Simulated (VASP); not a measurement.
# AlNi3 with r2SCAN + rVV10: from relaxation to properties

Aim: relax AlNi3, then compute properties on the relaxed cell. The steps: magnetic order: ferromagnetic, magnetic order: antiferromagnetic within the cell, magnetic order: antiferromagnetic, q = (0, 0, 1/2), magnetic order: antiferromagnetic, q = (1/2, 1/2, 1/2), magnetic order: antiferromagnetic, q = (1/2, 1/2, 0), the orders side by side, relaxing cell and atoms (r2SCAN + rVV10), density, ELF and potential (r2SCAN + rVV10), band structure (r2SCAN + rVV10), density of states (r2SCAN + rVV10), field gradients at the nuclei (r2SCAN + rVV10), volume scan with r2SCAN + rVV10, fit for r2SCAN + rVV10 and total energy, forces and stress (r2SCAN + rVV10), changed input. The start is a computed cell from the Materials Project.

Calculated with VASP 6.6.1; r2SCAN with rVV10, spin-polarised from a ferromagnetic start; plane waves and PAW (Al, Ni), in the first sound run; inputs show where later runs differ.

## Step 1: Set-up

It takes space group Pm-3m (No. 221, cubic). Conventional cell: a = 3.523 Å, b = 3.523 Å, c = 3.523 Å, α = 90.00°, β = 90.00°, γ = 90.00°. Nearest to Al lie 12 Ni at 2.49 Å. Nearest to Ni lie 4 Al at 2.49 Å and 8 Ni at 2.49 Å. Farther neighbours are not listed.

## Step 2: Magnetic order: ferromagnetic

The properties of a magnet depend on its order, so a few collinear patterns are compared first on the cell as listed, beginning with all moments parallel. r2SCAN adds the kinetic-energy density, costs more than a GGA and is run with LASPH. LUSE_VDW switches on a nonlocal correlation term for dispersion.

Input file INCAR:

```
SYSTEM = AlNi3
PREC = Accurate
ENCUT = 400
EDIFF = 1E-06
NELM = 100
ISMEAR = 1
SIGMA = 0.2
LREAL = .FALSE.
ALGO = Normal
METAGGA = R2SCAN
LUSE_VDW = .TRUE.
IVDW_NL = 2
BPARAM = 11.95
CPARAM = 0.0093
LASPH = .TRUE.
NBANDS = 26
ISPIN = 2
MAGMOM = 0 1 1 1
LMAXMIX = 4
LORBIT = 11
LWAVE = .FALSE.
LCHARG = .FALSE.
KPAR = 8
ISIF = 2
```

Input file POSCAR:

```
AlNi3
1.0
    3.5230547267      0.0000000000      0.0000000000
    0.0000000000      3.5230547267      0.0000000000
    0.0000000000      0.0000000000      3.5230547267
Al Ni
1 3
Direct
    0.0000000000      0.0000000000      0.0000000000
    0.0000000000      0.5000000000      0.5000000000
    0.5000000000      0.0000000000      0.5000000000
    0.5000000000      0.5000000000      0.0000000000
```

Input file KPOINTS:

```
Automatic mesh
0
Gamma
6 6 6
0 0 0
```

PAW data sets: Al and Ni (PBE family, release 64).

Command:

```bash
mpirun -np 8 vasp_std
```

The log of the run:

```text
[banner, memory and clock lines left out]
running    8 mpi-ranks, on    1 nodes
 distrk:  each k-point on    1 cores,    8 groups
 distr:  one band on    1 cores,    1 groups

 POSCAR found type information on POSCAR AlNi
 POSCAR found :  2 types and       4 ions
|                                                                             |
|           W    W    AA    RRRRR   N    N  II  N    N   GGGG   !!!           |
|           W    W   A  A   R    R  NN   N  II  NN   N  G    G  !!!           |
|           W    W  A    A  R    R  N N  N  II  N N  N  G       !!!           |
|           W WW W  AAAAAA  RRRRR   N  N N  II  N  N N  G  GGG   !            |
|           WW  WW  A    A  R   R   N   NN  II  N   NN  G    G                |
|           W    W  A    A  R    R  N    N  II  N    N   GGGG   !!!           |
|                                                                             |
|     For optimal performance we recommend to set                             |
|       NCORE = 2 up to number-of-cores-per-socket                            |
|     NCORE specifies how many cores store one orbital (NPAR=cpu/NCORE).      |
|     This setting can greatly improve the performance of VASP for DFT.       |
|     The default, NCORE=1 might be grossly inefficient on modern             |
|     multi-core architectures or massively parallel machines. Do your        |
|     Unfortunately you need to use the default for GW and RPA                |
|     calculations (for HF NCORE is supported but not extensively tested      |
|     yet).                                                                   |
|                                                                             |

|                                                                             |
|               ----> ADVICE to this user running VASP <----                  |
|                                                                             |
|     You have switched on vdW-DFT.                                           |
|     This routine was written and supplied by Jiri Klimes. We recommend      |
|     that you carefully read and cite the following publications:            |
|       J. Klimes, D.R. Bowler, A. Michelides                                 |
|          J. Phys.: Cond Matt. 22 022201 (2010)                              |
|       J. Klimes, D.R. Bowler, A. Michelides                                 |
|          Phys. Rev. B. 83, 195131 (2011)                                    |
|     and references therein.                                                 |
|                                                                             |

|                                                                             |
|               ----> ADVICE to this user running VASP <----                  |
|                                                                             |
|     You enforced a specific xc type in the INCAR file but a different       |
|     [... a line on the potential file left out ...]
|     I HOPE YOU KNOW WHAT YOU ARE DOING!                                     |
|                                                                             |

 LDA part: xc-table for (None), standard interpolation
 POSCAR, INCAR and KPOINTS ok, starting setup
 FFT: planning ... GRIDC
 FFT: planning ... GRID_SOFT
 FFT: planning ... GRID
 WAVECAR not read
 entering main loop
       N       E                     dE             d eps       ncg     rms          rms(c)
Total rVV10 correction in eV:      0.8507140    38.8319069
Total rVV10 correction in eV:      0.8507140    38.8319069
Total rVV10 correction in eV:      0.8507140    38.8319069
Total rVV10 correction in eV:      0.8507140    38.8319069
Total rVV10 correction in eV:      0.8507140    38.8319069
Total rVV10 correction in eV:      0.8507140    38.8319069
Total rVV10 correction in eV:      0.8507140    38.8319069
Total rVV10 correction in eV:      0.8507140    38.8319069
DAV:   1     0.153555429549E+03    0.15356E+03   -0.12370E+04  2128   0.142E+03
DAV:   2    -0.414514885324E+02   -0.19501E+03   -0.18230E+03  2088   0.288E+02
DAV:   3    -0.512908812601E+02   -0.98394E+01   -0.94634E+01  2320   0.862E+01
DAV:   4    -0.514499836892E+02   -0.15910E+00   -0.15893E+00  2532   0.101E+01
DAV:   5    -0.514561984178E+02   -0.62147E-02   -0.62144E-02  2538   0.181E+00    0.211E+01
Total rVV10 correction in eV:      0.7750748    38.8319126
Total rVV10 correction in eV:      0.7750748    38.8319126
Total rVV10 correction in eV:      0.7750748    38.8319126
Total rVV10 correction in eV:      0.7750748    38.8319126
Total rVV10 correction in eV:      0.7750748    38.8319126
Total rVV10 correction in eV:      0.7750748    38.8319126
Total rVV10 correction in eV:      0.7750748    38.8319126
Total rVV10 correction in eV:      0.7750748    38.8319126
DAV:   6    -0.487013155711E+02    0.27549E+01   -0.46116E+01  2326   0.121E+02    0.222E+01
Total rVV10 correction in eV:      0.8090640    38.8319134
Total rVV10 correction in eV:      0.8090640    38.8319134
Total rVV10 correction in eV:      0.8090640    38.8319134
Total rVV10 correction in eV:      0.8090640    38.8319134
Total rVV10 correction in eV:      0.8090640    38.8319134
Total rVV10 correction in eV:      0.8090640    38.8319134
Total rVV10 correction in eV:      0.8090640    38.8319134
Total rVV10 correction in eV:      0.8090640    38.8319134
DAV:   7    -0.434475459718E+02    0.52538E+01   -0.12480E+01  2440   0.602E+01    0.305E+00
Total rVV10 correction in eV:      0.8057572    38.8319131
Total rVV10 correction in eV:      0.8057572    38.8319131
Total rVV10 correction in eV:      0.8057572    38.8319131
Total rVV10 correction in eV:      0.8057572    38.8319131
Total rVV10 correction in eV:      0.8057572    38.8319131
Total rVV10 correction in eV:      0.8057572    38.8319131
Total rVV10 correction in eV:      0.8057572    38.8319131
Total rVV10 correction in eV:      0.8057572    38.8319131
DAV:   8    -0.435216064344E+02   -0.74060E-01   -0.34482E-01  2438   0.587E+00    0.194E+00
Total rVV10 correction in eV:      0.8011195    38.8319131
Total rVV10 correction in eV:      0.8011195    38.8319131
Total rVV10 correction in eV:      0.8011195    38.8319131
Total rVV10 correction in eV:      0.8011195    38.8319131
Total rVV10 correction in eV:      0.8011195    38.8319131
Total rVV10 correction in eV:      0.8011195    38.8319131
Total rVV10 correction in eV:      0.8011195    38.8319131
Total rVV10 correction in eV:      0.8011195    38.8319131
DAV:   9    -0.435076188602E+02    0.13988E-01   -0.30370E-02  2648   0.221E+00    0.107E+00
Total rVV10 correction in eV:      0.7992316    38.8319131
Total rVV10 correction in eV:      0.7992316    38.8319131
Total rVV10 correction in eV:      0.7992316    38.8319131
Total rVV10 correction in eV:      0.7992316    38.8319131
Total rVV10 correction in eV:      0.7992316    38.8319131
Total rVV10 correction in eV:      0.7992316    38.8319131
Total rVV10 correction in eV:      0.7992316    38.8319131
Total rVV10 correction in eV:      0.7992316    38.8319131
DAV:  10    -0.435039349596E+02    0.36839E-02   -0.70755E-03  2694   0.119E+00    0.371E-01
Total rVV10 correction in eV:      0.7984451    38.8319132
Total rVV10 correction in eV:      0.7984451    38.8319132
Total rVV10 correction in eV:      0.7984451    38.8319132
Total rVV10 correction in eV:      0.7984451    38.8319132
Total rVV10 correction in eV:      0.7984451    38.8319132
Total rVV10 correction in eV:      0.7984451    38.8319132
Total rVV10 correction in eV:      0.7984451    38.8319132
Total rVV10 correction in eV:      0.7984451    38.8319132
DAV:  11    -0.435040560769E+02   -0.12112E-03   -0.18246E-03  2548   0.593E-01    0.162E-01
Total rVV10 correction in eV:      0.7985327    38.8319132
Total rVV10 correction in eV:      0.7985327    38.8319132
Total rVV10 correction in eV:      0.7985327    38.8319132
Total rVV10 correction in eV:      0.7985327    38.8319132
Total rVV10 correction in eV:      0.7985327    38.8319132
Total rVV10 correction in eV:      0.7985327    38.8319132
Total rVV10 correction in eV:      0.7985327    38.8319132
Total rVV10 correction in eV:      0.7985327    38.8319132
DAV:  12    -0.435040805042E+02   -0.24427E-04   -0.18093E-04  2306   0.166E-01    0.685E-02
Total rVV10 correction in eV:      0.7986261    38.8319132
Total rVV10 correction in eV:      0.7986261    38.8319132
Total rVV10 correction in eV:      0.7986261    38.8319132
Total rVV10 correction in eV:      0.7986261    38.8319132
Total rVV10 correction in eV:      0.7986261    38.8319132
Total rVV10 correction in eV:      0.7986261    38.8319132
Total rVV10 correction in eV:      0.7986261    38.8319132
Total rVV10 correction in eV:      0.7986261    38.8319132
DAV:  13    -0.435040733711E+02    0.71330E-05   -0.44249E-05  2638   0.978E-02    0.112E-02
Total rVV10 correction in eV:      0.7986170    38.8319132
Total rVV10 correction in eV:      0.7986170    38.8319132
Total rVV10 correction in eV:      0.7986170    38.8319132
Total rVV10 correction in eV:      0.7986170    38.8319132
Total rVV10 correction in eV:      0.7986170    38.8319132
Total rVV10 correction in eV:      0.7986170    38.8319132
Total rVV10 correction in eV:      0.7986170    38.8319132
Total rVV10 correction in eV:      0.7986170    38.8319132
DAV:  14    -0.435040741595E+02   -0.78831E-06   -0.48585E-06  2134   0.234E-02
Total rVV10 correction in eV:      0.7986384    38.8319132
Total rVV10 correction in eV:      0.7986384    38.8319132
Total rVV10 correction in eV:      0.7986384    38.8319132
Total rVV10 correction in eV:      0.7986384    38.8319132
Total rVV10 correction in eV:      0.7986384    38.8319132
Total rVV10 correction in eV:      0.7986384    38.8319132
Total rVV10 correction in eV:      0.7986384    38.8319132
Total rVV10 correction in eV:      0.7986384    38.8319132
Total rVV10 correction in eV:      0.7986199    38.8319132
Total rVV10 correction in eV:      0.7986199    38.8319132
Total rVV10 correction in eV:      0.7986199    38.8319132
Total rVV10 correction in eV:      0.7986199    38.8319132
Total rVV10 correction in eV:      0.7986199    38.8319132
Total rVV10 correction in eV:      0.7986199    38.8319132
Total rVV10 correction in eV:      0.7986199    38.8319132
Total rVV10 correction in eV:      0.7986199    38.8319132
   1 F= -.43504074E+02 E0= -.43506584E+02  d E =0.753060E-02  mag=     0.8550
```

Elapsed: 46 s, on 8 MPI ranks of Intel Xeon Platinum 8259CL at 2.50GHz (Skylake/Cascade Lake), shared host; peak memory 1.9 GiB.

The logs omit lines about the potential files and the build; timing stands in the text.

Parts of OUTCAR (step 2):

```text
ion  position               nearest neighbor table
   1  0.000  0.000  0.000-   2 2.49   3 2.49   4 2.49   2 2.49   3 2.49   2 2.49   4 2.49   2 2.49
                             3 2.49   4 2.49   3 2.49   4 2.49
   2  0.000  0.500  0.500-   1 2.49   3 2.49   4 2.49   1 2.49   4 2.49   1 2.49   3 2.49   1 2.49
                             3 2.49   4 2.49   4 2.49   3 2.49
   3  0.500  0.000  0.500-   1 2.49   2 2.49   4 2.49   1 2.49   4 2.49   2 2.49   4 2.49   4 2.49
                             1 2.49   2 2.49   1 2.49   2 2.49
   4  0.500  0.500  0.000-   1 2.49   2 2.49   3 2.49   2 2.49   3 2.49   1 2.49   3 2.49   3 2.49
                             1 2.49   2 2.49   2 2.49   1 2.49

  LATTYP: Found a simple cubic cell.
 ALAT       =     3.5230547267

 Subroutine GETGRP returns: Found 48 space group operations
 (whereof 48 operations were pure point group operations)

The static configuration has the point symmetry O_h .

 Found     20 irreducible k-points:

   k-points           NKPTS =     20   k-points in BZ     NKDIM =     20   number of bands    NBANDS=     26

   dimension x,y,z NGX =    24 NGY =   24 NGZ =   24
   dimension x,y,z NGXF=    48 NGYF=   48 NGZF=   48

   ENCUT  =  400.0 eV  29.40 Ry    5.42 a.u.   5.75  5.75  5.75*2*pi/ulx,y,z

   NELECT =      33.0000    total number of electrons

 k-points in reciprocal lattice and weights: Automatic mesh
   0.00000000  0.00000000  0.00000000       0.005
   0.16666667  0.00000000  0.00000000       0.028
   0.33333333  0.00000000  0.00000000       0.028
   0.50000000  0.00000000  0.00000000       0.014
   0.16666667  0.16666667  0.00000000       0.056
   0.33333333  0.16666667  0.00000000       0.111
   0.50000000  0.16666667  0.00000000       0.056
   0.33333333  0.33333333  0.00000000       0.056
   0.50000000  0.33333333  0.00000000       0.056
[...]
0.50000000  0.50000000  0.33333333       0.028
   0.50000000  0.50000000  0.50000000       0.005

 average (electrostatic) potential at core
       1 -72.5749       2 -86.6122       3 -86.6122       4 -86.6122

 E-fermi :   9.8042

 spin component 1
 k-point     1 :       0.0000    0.0000    0.0000
  band No.  band energies     occupation
    ...
     12       8.9655      1.00000
     13       9.3025      1.00111
     14       9.4096      1.00871
     15       9.4096      1.00871
     16       9.4096      1.00871
     17      10.6944     -0.00000
     18      10.6944     -0.00000
     19      10.6944     -0.00000
     20      16.6301      0.00000
     21      16.6301      0.00000
    ...

 k-point     2 :       0.1667    0.0000    0.0000
  band No.  band energies     occupation
    ...
     13       8.8985      1.00000
     14       8.9663      1.00000
     15       9.1776      1.00004
     16       9.4100      1.00877
     17       9.5196      1.03090
     18      11.6602     -0.00000
     19      11.6602     -0.00000
     20      16.5902      0.00000
     21      17.3307      0.00000
     22      19.1605      0.00000
    ...

 k-point     3 :       0.3333    0.0000    0.0000
  band No.  band energies     occupation
    ...
     13       8.4249      1.00000
     14       8.6212      1.00000
     15       8.7692      1.00000
     16       9.0266      1.00000
     17       9.4104      1.00882
     18      13.4383     -0.00000
     19      13.4383     -0.00000
     20      16.4897      0.00000
     21      17.8389      0.00000
     22      18.2213      0.00000
    ...

 k-point     4 :       0.5000    0.0000    0.0000
  band No.  band energies     occupation
    ...
     13       8.2604      1.00000
     14       8.3486      1.00000
     15       8.4858      1.00000
     16       9.0272      1.00000
     17       9.4107      1.00887
     18      15.6367      0.00000
     19      15.6367      0.00000
     20      15.6437      0.00000
     21      15.6437      0.00000
     22      16.4257      0.00000
    ...

 k-point     5 :       0.1667    0.1667    0.0000
  band No.  band energies     occupation
    ...
     12       8.6995      1.00000
     13       8.7492      1.00000
     14       8.8814      1.00000
     15       9.0694      1.00000
     16       9.2577      1.00039
     17      10.0688     -0.03416
     18      10.7048     -0.00000
     19      12.3620     -0.00000
     20      16.8135      0.00000
     21      18.7127      0.00000
    ...

 k-point     6 :       0.3333    0.1667    0.0000
  band No.  band energies     occupation
    ...
     13       8.4003      1.00000
     14       8.6956      1.00000
     15       8.9055      1.00000
     16       9.1032      1.00000
     17       9.1837      1.00005
     18      11.7888     -0.00000
     19      13.9522      0.00000
     20      15.4179      0.00000
     21      17.6350      0.00000
     22      18.5889      0.00000
    ...

  Total       -0.3518202     -0.3518202     -0.3518202     -0.0000000     -0.0000000     -0.0000000
  in kB      -12.8906032    -12.8906032    -12.8906032     -0.0000000     -0.0000000     -0.0000000
  external PRESSURE =     -12.8906032 kB  Pullay stress =       0.0000000 kB

  energy-cutoff  :      400.00
  volume of cell :       43.73
      direct lattice vectors                 reciprocal lattice vectors
     3.523054727  0.000000000  0.000000000     0.283844583  0.000000000  0.000000000
     0.000000000  3.523054727  0.000000000     0.000000000  0.283844583  0.000000000
     0.000000000  0.000000000  3.523054727     0.000000000  0.000000000  0.283844583

 POSITION                                       TOTAL-FORCE (eV/Angst)
 -----------------------------------------------------------------------------------
      0.00000      0.00000      0.00000         0.000000      0.000000      0.000000
      0.00000      1.76153      1.76153         0.000000      0.000000      0.000000
      1.76153      0.00000      1.76153         0.000000      0.000000      0.000000
      1.76153      1.76153      0.00000         0.000000      0.000000      0.000000
 -----------------------------------------------------------------------------------
    total drift:                                0.000000     -0.000000     -0.000000

  FREE ENERGIE OF THE ION-ELECTRON SYSTEM (eV)
  ---------------------------------------------------
  free  energy   TOTEN  =       -43.5040741595 eV

  energy  without entropy=      -43.5116047550  energy(sigma->0) =      -43.50658436

 total charge
# of ion       s       p       d       tot
------------------------------------------
    1        0.413   0.418   0.000   0.831
    2        0.522   0.574   8.386   9.483
    3        0.522   0.574   8.386   9.483
    4        0.522   0.574   8.386   9.483
--------------------------------------------------
tot          1.981   2.139  25.159  29.279

 magnetization (x)
# of ion       s       p       d       tot
------------------------------------------
    1       -0.004  -0.016   0.000  -0.020
    2       -0.008  -0.029   0.362   0.324
    3       -0.008  -0.029   0.362   0.324
    4       -0.008  -0.029   0.362   0.324
--------------------------------------------------
tot         -0.028  -0.104   1.085   0.953

[... 6 further parts left out ...]
```

The k-mesh is coarse for a metal. SCAN-type functionals tend to overstate the moments of itinerant magnets. The PAW data sets were made with PBE, which is usual practice but a small mismatch for other functionals.

This step gave:

```
SCF cycles                                        : 14
electrons                                         : 33
bands                                             : 26
irreducible k-points                              : 20
symmetry operations                               : 48
free energy (TOTEN)                               : -43.50 eV
energy at zero smearing                           : -43.51 eV
Fermi energy                                      : 9.804 eV
pressure                                          : -1.289 GPa
moment of the cell, from the last line of the log : 0.855 μB
metallic                                          : yes
```

Spin moment in the PAW sphere by atom:

```csv
atom,spin moment in the PAW sphere (μB)
Al1,-0.020
Ni2,0.324
Ni3,0.324
Ni4,0.324
```

The run ends ferromagnetic with a largest moment of 0.32 μB, and the mesh shows no gap.

(Part 1 of 13 ends here.)

[Lines on the potential files, build, host, timing and source positions are cut from VASP's logs without a mark.]

[Logs are printed without paths, hosts, clocks, repeated set-up lines and the standing remarks that a program may print on its own settings, such as how far it seeks lower states.]

[Hosts, paths, dates, database ids (printed as entryN), source tags and the programs' standing remarks are cut or masked in the printed files.]

[A measured line is paired with the nearest computed mode of its activity, which favours agreement.]

[In band tables of VASP the shares of atoms and orbitals are scaled to a sum of 1 inside the atoms' spheres.]
